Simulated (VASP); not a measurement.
A 63-atom supercell of Si (diamond) holds Bi on the Si site with a neighbouring Si vacancy in charge state +0. It is relaxed twice, with the total moment held at 1 and at 3 μB. Computed with PBE GGA, VASP's PBE PAW potentials (set 64) (plane waves; VASP). Run with PREC = Normal, LREAL = Auto, ISYM = 0, EDIFF = 1E-5, 400 eV cut-off, 1×1×1 Γ-centred mesh, Gaussian smearing of 0.050 eV, potentials Si Bi.

The supercell is sampled at Γ alone, which is coarse: total energies, pressure and levels can be off, energies of defects by several tenths of an eV.

### Question
Which spin state lies lower, and by how much?

### Answer
The state with 1 μB lies lower, by 0.20 eV.

The cell is a supercell with a defect, built from Si (diamond).
